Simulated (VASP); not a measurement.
Output of a VASP run:

### OSZICAR
```
...
DAV:  10    -0.203800829602E+02    0.40608E-03   -0.46879E-03  2008   0.769E-01    0.194E-01
DAV:  11    -0.203800722560E+02    0.10704E-04   -0.41926E-04  2108   0.208E-01    0.288E-02
DAV:  12    -0.203800680797E+02    0.41763E-05   -0.96849E-06  2164   0.361E-02    0.985E-03
DAV:  13    -0.203800680182E+02    0.61576E-07   -0.37550E-07  2004   0.709E-03
   1 F= -.18108254E+02 E0= -.18108511E+02  d E =-.181083E+02
       N       E                     dE             d eps       ncg     rms          rms(c)
DAV:   1    -0.227727276611E+02   -0.23927E+01   -0.10567E+02  1732   0.122E+02    0.275E+01
DAV:   2    -0.201020361397E+02    0.26707E+01   -0.44130E+00  1736   0.276E+01    0.783E+00
DAV:   3    -0.196473764972E+02    0.45466E+00   -0.35652E+00  2448   0.177E+01    0.384E+00
DAV:   4    -0.197072726084E+02   -0.59896E-01   -0.72326E-02  2092   0.317E+00    0.193E+00
DAV:   5    -0.197529997032E+02   -0.45727E-01   -0.70889E-02  2532   0.163E+00    0.456E-01
DAV:   6    -0.197593140829E+02   -0.63144E-02   -0.11068E-02  2768   0.787E-01    0.150E-01
DAV:   7    -0.197593538011E+02   -0.39718E-04   -0.25638E-04  1996   0.215E-01    0.382E-02
DAV:   8    -0.197593677833E+02   -0.13982E-04   -0.27231E-05  2112   0.727E-02    0.145E-02
DAV:   9    -0.197593662053E+02    0.15780E-05   -0.21254E-06  1996   0.216E-02    0.355E-03
DAV:  10    -0.197593663793E+02   -0.17402E-06   -0.40876E-07  2456   0.524E-03    0.730E-04
DAV:  11    -0.197593663083E+02    0.71014E-07   -0.69452E-09   944   0.895E-04
   2 F= -.17842983E+02 E0= -.17843198E+02  d E =0.265271E+00
       N       E                     dE             d eps       ncg     rms          rms(c)
DAV:   1    -0.214921861972E+02   -0.17328E+01   -0.47340E+01  1748   0.864E+01    0.161E+01
DAV:   2    -0.205844415316E+02    0.90774E+00   -0.34408E+00  1996   0.218E+01    0.596E+00
DAV:   3    -0.202850822693E+02    0.29936E+00   -0.16885E+00  2516   0.127E+01    0.221E+00
DAV:   4    -0.203031994749E+02   -0.18117E-01   -0.34124E-02  1988   0.241E+00    0.107E+00
DAV:   5    -0.203215567906E+02   -0.18357E-01   -0.12233E-02  2732   0.738E-01    0.482E-01
DAV:   6    -0.203282033811E+02   -0.66466E-02   -0.91758E-03  2776   0.627E-01    0.932E-02
DAV:   7    -0.203282575255E+02   -0.54144E-04   -0.82721E-05  1964   0.123E-01    0.379E-02
DAV:   8    -0.203282704359E+02   -0.12910E-04   -0.20200E-05  2592   0.602E-02    0.360E-03
DAV:   9    -0.203282702144E+02    0.22151E-06   -0.35836E-07  2000   0.550E-03    0.218E-03
DAV:  10    -0.203282700457E+02    0.16872E-06   -0.19118E-07  1772   0.334E-03    0.362E-04
DAV:  11    -0.203282700033E+02    0.42384E-07   -0.10481E-08   924   0.102E-03
   3 F= -.18171084E+02 E0= -.18171325E+02  d E =-.628299E-01
       N       E                     dE             d eps       ncg     rms          rms(c)
DAV:   1    -0.203246468749E+02    0.36232E-02   -0.12845E-02  1740   0.137E+00    0.267E-01
DAV:   2    -0.203243366129E+02    0.31026E-03   -0.74465E-04  1760   0.344E-01    0.815E-02
DAV:   3    -0.203242728287E+02    0.63784E-04   -0.41051E-04  2488   0.189E-01    0.357E-02
DAV:   4    -0.203242806745E+02   -0.78458E-05   -0.73035E-06  2056   0.349E-02    0.193E-02
DAV:   5    -0.203242887042E+02   -0.80297E-05   -0.55052E-06  2724   0.140E-02    0.747E-03
DAV:   6    -0.203242917086E+02   -0.30045E-05   -0.21405E-06  2780   0.101E-02    0.139E-03
DAV:   7    -0.203242917339E+02   -0.25266E-07   -0.20372E-08   924   0.193E-03
   4 F= -.18171190E+02 E0= -.18171431E+02  d E =-.629360E-01
```

OUTCAR:
```
------------------------ aborting loop because EDIFF is reached ----------------------------------------
  FORCE on cell =-STRESS in cart. coord.  units (eV):
  Direction    XX          YY          ZZ          XY          YZ          ZX
  --------------------------------------------------------------------------------------
  Total        2.1399471      2.1399471      2.1399471     -0.0000000     -0.0000000      0.0000000
  in kB      149.0835690    149.0835690    149.0835690     -0.0000000     -0.0000000      0.0000000
  external PRESSURE =      -0.9164310 kB  Pullay stress =     150.0000000 kB
  volume of cell :       23.00
      direct lattice vectors                 reciprocal lattice vectors
     0.000000000  2.257102495  2.257102495    -0.221522949  0.221522949  0.221522949
     2.257102495  0.000000000  2.257102495     0.221522949 -0.221522949  0.221522949
     2.257102495  2.257102495 -0.000000000     0.221522949  0.221522949 -0.221522949
  FREE ENERGIE OF THE ION-ELECTRON SYSTEM (eV)
  ---------------------------------------------------
  free  energy   TOTEN  =       -20.3242917339 eV

  energy  without entropy=      -20.3250145148  energy(sigma->0) =      -20.32453266
  enthalpy is  TOTEN    =       -18.1711901769 eV   P V=        2.1531015569

 reached required accuracy - stopping structural energy minimisation
```
(Selected blocks of OUTCAR.)

POSCAR:
```
ZrN
1
    0.0000000000     2.2978447759     2.2978447759
    2.2978447759     0.0000000000     2.2978447759
    2.2978447759     2.2978447759    -0.0000000000
Zr N
1 1
Direct
  0.0000000000   0.0000000000   0.0000000000
  0.5000000000   0.5000000000   0.5000000000
```

### Question
Write an INCAR and KPOINTS that could have produced this output.

### Answer
Several could match; the one computed here: the input of the run itself, PBE GGA, plane waves, VASP's PBE PAW potentials (set 64).

KPOINTS:
```
Automatic
0
Gamma
 12 12 12
0 0 0
```

INCAR:
```
SYSTEM = ZrN
PREC = Accurate
ENCUT = 600
EDIFF = 1E-7
NELM = 100
ALGO = Normal
LREAL = .FALSE.
LASPH = .TRUE.
ISMEAR = 1
SIGMA = 0.1
GGA = PE
LMAXMIX = 4
LWAVE = .FALSE.
LCHARG = .FALSE.
ISIF = 3
IBRION = 2
NSW = 40
EDIFFG = -0.01
PSTRESS = 150
```

POTCAR, in this order: Zr_sv N (PBE.64 set). Program: vasp_std.

Energy and stress use the plane-wave basis of the starting cell.

The compound is ZrN in the rock salt structure. This run relaxes it under an external pressure of 15 GPa. Symmetry was kept, so distortions that lower it aren't found. The electron count is odd and the run is not spin-polarised, which forces a metal.
